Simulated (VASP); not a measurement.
Input for VASP

File POSCAR:
```
Mg2Ge
1
    3.1950000000     0.0000000000     3.1950000000
    0.0000000000     3.1950000000     3.1950000000
    3.1950000000     3.1950000000     0.0000000000
Mg Ge
2 1
Direct
  0.2500000000   0.2500000000   0.2500000000
  0.7500000000   0.7500000000   0.7500000000
  0.0000000000   0.0000000000   0.0000000000
```

### INCAR
```
SYSTEM = Mg2Ge
PREC = Accurate
ENCUT = 400
EDIFF = 1E-6
NELM = 100
ALGO = Normal
LREAL = .FALSE.
LASPH = .TRUE.
ISMEAR = 0
SIGMA = 0.05
GGA = PE
LMAXMIX = 4
LWAVE = .FALSE.
LCHARG = .FALSE.
ISIF = 2
```

### KPOINTS
```
Automatic mesh
0
Gamma
5 5 5
0 0 0
```

POTCAR, in this order: Mg Ge_d (PBE.64 set). Program: vasp_std.

What VASP printed:

**standard output**
```
 -----------------------------------------------------------------------------
|                                                                             |
|     EEEEEEE  RRRRRR   RRRRRR   OOOOOOO  RRRRRR      ###     ###     ###     |
|     E        R     R  R     R  O     O  R     R     ###     ###     ###     |
|     E        R     R  R     R  O     O  R     R     ###     ###     ###     |
|     EEEEE    RRRRRR   RRRRRR   O     O  RRRRRR       #       #       #      |
|     E        R   R    R   R    O     O  R   R                               |
|     E        R    R   R    R   O     O  R    R      ###     ###     ###     |
|     EEEEEEE  R     R  R     R  OOOOOOO  R     R     ###     ###     ###     |
|                                                                             |
|     ERROR: the triple product of the basis vectors is negative exchange     |
|     two basis vectors                                                       |
|                                                                             |
|       ---->  I REFUSE TO CONTINUE WITH THIS SICK JOB ... BYE!!! <----       |
|                                                                             |
 -----------------------------------------------------------------------------
```

### Question
From input and log, find the fault in this run and mend it.

### Answer
The cause: the lattice vectors form a left-handed set. VASP stops with an error: ERROR: the triple product of the basis vectors is negative exchange two basis vectors ----> I REFUSE TO CONTINUE WITH THIS SICK JOB ... BYE!!! <---- To mend it, correct POSCAR.
**POSCAR**
```
Mg2Ge
1
    0.0000000000     3.1950000000     3.1950000000
    3.1950000000     0.0000000000     3.1950000000
    3.1950000000     3.1950000000     0.0000000000
Mg Ge
2 1
Direct
  0.2500000000   0.2500000000   0.2500000000
  0.7500000000   0.7500000000   0.7500000000
  0.0000000000   0.0000000000   0.0000000000
```
The mended run (PBE GGA, plane waves, VASP's PBE PAW potentials (set 64)) converges, and its OSZICAR ends with
```
   1 F= -.82950000E+01 E0= -.82950000E+01  d E =-.258851E-09
```

The compound is Mg2Ge in the antifluorite structure. The cell was not relaxed at this level.
